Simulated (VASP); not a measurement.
Computed with PBE GGA, VASP's PBE PAW potentials (set 64) (plane waves; VASP 6.6.1).

Input for VASP

**POSCAR**
```
SnS2
1.0
  3.5240270000   0.0000000000   0.0000000000
 -1.7620140000   3.0518960000   0.0000000000
  0.0000000000   0.0000000000  16.9362990000
Sn S
1 2
Cartesian
  0.0000000000   0.0000000000   8.4681495000
 -0.0000020953   2.0345983506   9.9363064514
  1.7620150953   1.0172976494   6.9999925486
```

### INCAR
```
SYSTEM  =  SnS2
PREC  =  Accurate; ENCUT  =  300; LREAL  =  F
LASPH  =  T; ISYM  =  0
EDIFF  =  1E-6; NELM  =  100; ALGO  =  Normal
LMAXMIX  =  4
ISMEAR  =  -1; SIGMA  =  0.1
GGA  =  PE
ISIF  =  2
LWAVE  =  F; LCHARG  =  F
```

File KPOINTS:
```
kpoints
0
gamma
 9 9 1
0 0 0
```

POTCAR, in this order: Sn_d S (PBE.64 set). Program: vasp_std.

What VASP printed:

File OUTCAR:
```
 ion  position               nearest neighbor table
   1  0.000  0.000  0.500-   2 2.51   3 2.51   2 2.51   3 2.51   3 2.51   2 2.51
   2  0.333  0.667  0.587-   1 2.51   1 2.51   1 2.51
   3  0.667  0.333  0.413-   1 2.51   1 2.51   1 2.51
 Subroutine IBZKPT returns following result:
 Found     41 irreducible k-points:

 Following reciprocal coordinates:
            Coordinates               Weight
  0.000000  0.000000  0.000000      1.000000
  0.111111  0.000000  0.000000      2.000000
  0.000000  0.111111  0.000000      2.000000
 -0.111111  0.111111  0.000000      2.000000
  0.222222 -0.000000  0.000000      2.000000
  0.000000  0.222222  0.000000      2.000000
 -0.222222  0.222222  0.000000      2.000000
  0.333333 -0.000000  0.000000      2.000000
  0.000000  0.333333  0.000000      2.000000
 -0.333333  0.333333  0.000000      2.000000
  0.444444 -0.000000  0.000000      2.000000
  0.000000  0.444444  0.000000      2.000000
 -0.444444  0.444444  0.000000      2.000000
  0.111111  0.111111  0.000000      2.000000
 -0.111111  0.222222  0.000000      2.000000
 -0.222222  0.111111  0.000000      2.000000
  0.222222  0.111111  0.000000      2.000000
 -0.111111  0.333333  0.000000      2.000000
 -0.333333  0.222222  0.000000      2.000000
 -0.222222  0.333333  0.000000      2.000000
  0.111111  0.222222  0.000000      2.000000
  0.333333 -0.111111  0.000000      2.000000
  0.333333  0.111111  0.000000      2.000000
 -0.111111  0.444444  0.000000      2.000000
 -0.444444  0.333333  0.000000      2.000000
 -0.333333  0.444444  0.000000      2.000000
  0.111111  0.333333  0.000000      2.000000
  0.444444 -0.111111  0.000000      2.000000
  0.444444  0.111111  0.000000      2.000000
 -0.111111 -0.444444  0.000000      2.000000
  0.444444  0.444444  0.000000      2.000000
  0.222222  0.222222  0.000000      2.000000
 -0.222222  0.444444  0.000000      2.000000
 -0.444444  0.222222  0.000000      2.000000
  0.333333  0.222222  0.000000      2.000000
 -0.222222 -0.444444  0.000000      2.000000
  0.444444  0.333333  0.000000      2.000000
 -0.333333 -0.444444  0.000000      2.000000
  0.222222  0.333333  0.000000      2.000000
 -0.444444 -0.222222  0.000000      2.000000
   k-points           NKPTS =     41   k-points in BZ     NKDIM =     41   number of bands    NBANDS=     17
   number of dos      NEDOS =    301   number of ions     NIONS =      3
   total plane-waves  NPLWV =  38400
   dimension x,y,z NGX =    20 NGY =   20 NGZ =   96
   dimension x,y,z NGXF=    40 NGYF=   40 NGZF=  192
   ions per type =               1   2
   PREC   = accura    normal or accurate (medium, high low for compatibility)
   ISTART =      0    job   : 0-new  1-cont  2-samecut
   ICHARG =      2    charge: 1-file 2-atom 10-const
   ISPIN  =      1    spin polarized calculation?
   LNONCOLLINEAR =      F non collinear calculations
   LSORBIT =      F    spin-orbit coupling
   INIWAV =      1    electr: 0-lowe 1-rand  2-diag
   ENCUT  =  300.0 eV  22.05 Ry    4.70 a.u.   4.98  4.98 23.92*2*pi/ulx,y,z
   NELM   =    100;   NELMIN=  2; NELMDL= -5     # of ELM steps
   EDIFF  = 0.1E-05   stopping-criterion for ELM
   LREAL  =      F    real-space projection
   NLSPLINE    = F    spline interpolate recip. space projectors
   LMAXMIX     =    4 max onsite mixed and CHGCAR
   VOSKOWN=      0    Vosko Wilk Nusair interpolation
   EDIFFG = 0.1E-04   stopping-criterion for IOM
   NSW    =      0    number of steps for IOM
   NBLOCK =      1;   KBLOCK =      1    inner block; outer block
   IBRION =     -1    ionic relax: 0-MD 1-quasi-New 2-CG
   NFREE  =      0    steps in history (QN), initial steepest desc. (CG)
   ISIF   =      2    stress and relaxation
...
```

**OSZICAR**
```
       N       E                     dE             d eps       ncg     rms          rms(c)
DAV:   1     0.165643484851E+03    0.16564E+03   -0.96493E+03  1594   0.947E+02
DAV:   2     0.316340501165E+01   -0.16248E+03   -0.15981E+03  1804   0.256E+02
DAV:   3    -0.131018951698E+02   -0.16265E+02   -0.16227E+02  1745   0.990E+01
DAV:   4    -0.135071236703E+02   -0.40523E+00   -0.40507E+00  2110   0.171E+01
DAV:   5    -0.135156853301E+02   -0.85617E-02   -0.85614E-02  2123   0.213E+00    0.985E+00
DAV:   6    -0.130249358037E+02    0.49075E+00   -0.11242E+00  2146   0.124E+01    0.698E+00
DAV:   7    -0.129992838552E+02    0.25652E-01   -0.60056E-01  1953   0.570E+00    0.959E-01
DAV:   8    -0.129804795010E+02    0.18804E-01   -0.10817E-01  1945   0.353E+00    0.768E-01
DAV:   9    -0.129808578199E+02   -0.37832E-03   -0.52871E-03  1804   0.490E-01    0.223E-01
DAV:  10    -0.129808173022E+02    0.40518E-04   -0.72482E-04  2283   0.330E-01    0.128E-01
DAV:  11    -0.129808306130E+02   -0.13311E-04   -0.14985E-04  1922   0.836E-02    0.490E-02
DAV:  12    -0.129808504388E+02   -0.19826E-04   -0.18176E-05  2102   0.343E-02    0.201E-02
DAV:  13    -0.129809046022E+02   -0.54163E-04   -0.22485E-05  1614   0.349E-02    0.154E-02
DAV:  14    -0.129809459641E+02   -0.41362E-04   -0.77487E-06  1744   0.141E-02    0.886E-03
DAV:  15    -0.129809921790E+02   -0.46215E-04   -0.14067E-05  1761   0.194E-02    0.757E-03
DAV:  16    -0.129810005476E+02   -0.83685E-05   -0.45478E-07  1620   0.976E-03    0.465E-03
DAV:  17    -0.129810308381E+02   -0.30291E-04   -0.12358E-06  1365   0.462E-03    0.346E-03
DAV:  18    -0.129810344731E+02   -0.36350E-05   -0.11762E-07  1612   0.297E-03    0.202E-03
DAV:  19    -0.129810401437E+02   -0.56706E-05   -0.19021E-07  1327   0.169E-03    0.885E-04
DAV:  20    -0.129810409512E+02   -0.80751E-06   -0.20097E-08  1514   0.857E-04
   1 F= -.12981041E+02 E0= -.12981007E+02  d E =-.681240E-04
```

OUTCAR:
```
------------------------ aborting loop because EDIFF is reached ----------------------------------------
  FORCE on cell =-STRESS in cart. coord.  units (eV):
  Direction    XX          YY          ZZ          XY          YZ          ZX
  --------------------------------------------------------------------------------------
  Total        4.4935153      4.4934500      2.4785660     -0.0000497     -0.0000244      0.0000317
  in kB       39.5247692     39.5241942     21.8013605     -0.0004370     -0.0002150      0.0002791
  external PRESSURE =      33.6167746 kB  Pullay stress =       0.0000000 kB
  volume of cell :      182.15
      direct lattice vectors                 reciprocal lattice vectors
     3.524027000  0.000000000  0.000000000     0.283766271  0.163832628  0.000000000
    -1.762014000  3.051896000  0.000000000     0.000000000  0.327665163  0.000000000
     0.000000000  0.000000000 16.936299000     0.000000000  0.000000000  0.059044777
  FREE ENERGIE OF THE ION-ELECTRON SYSTEM (eV)
  ---------------------------------------------------
  free  energy   TOTEN  =       -12.9810409512 eV

  energy  without entropy=      -12.9809728272  energy(sigma->0) =      -12.98100689
```
(Selected blocks of OUTCAR.)

File OUTCAR:
```
 val. band max:       -2.3704174914   @ k =  -0.1111   0.1111   0.0000

 cond. band min:      -0.6313464934   @ k =   0.0000   0.4444   0.0000


 Fermi energy:        -1.4715471048

 k-point     1 :       0.0000    0.0000    0.0000
  band No.  band energies     occupation
      1     -23.2677      2.00000
      2     -23.2677      2.00000
      3     -23.1986      2.00000
      4     -23.1624      2.00000
      5     -23.1624      2.00000
      6     -16.5887      2.00000
      7     -14.5875      2.00000
      8      -7.6362      2.00000
      9      -3.6572      2.00000
     10      -2.8785      2.00000
     11      -2.8785      2.00000
     12      -2.4385      1.99987
     13      -2.4385      1.99987
     14       0.6635      0.00000
     15       1.7252      0.00000
     16       3.3571      0.00000
     17       3.3571      0.00000

 k-point     2 :       0.1111    0.0000    0.0000
  band No.  band energies     occupation
      1     -23.2784      2.00000
      2     -23.2569      2.00000
      3     -23.1906      2.00000
      4     -23.1706      2.00000
      5     -23.1623      2.00000
      6     -16.4329      2.00000
      7     -14.4604      2.00000
      8      -7.6313      2.00000
      9      -3.9234      2.00000
     10      -3.5582      2.00000
     11      -3.2721      2.00000
     12      -3.0438      2.00000
     13      -2.3704      1.99975
     14       1.0837      0.00000
     15       2.3639      0.00000
     16       3.1203      0.00000
     17       3.6981      0.00000

 k-point     3 :       0.0000    0.1111    0.0000
  band No.  band energies     occupation
      1     -23.2784      2.00000
      2     -23.2569      2.00000
      3     -23.1906      2.00000
      4     -23.1706      2.00000
      5     -23.1623      2.00000
      6     -16.4329      2.00000
      7     -14.4604      2.00000
      8      -7.6313      2.00000
      9      -3.9234      2.00000
     10      -3.5582      2.00000
     11      -3.2721      2.00000
...
```

At this cut-off the stress carries a Pulay error, which pulls relaxed volumes low. The cell holds a wide vacuum, so values per volume refer to the whole cell. Unless said otherwise, spin-orbit coupling is left out, though it shifts the bands of the heavy elements here.

The cell is a sheet with vacuum, built from a generated structure.
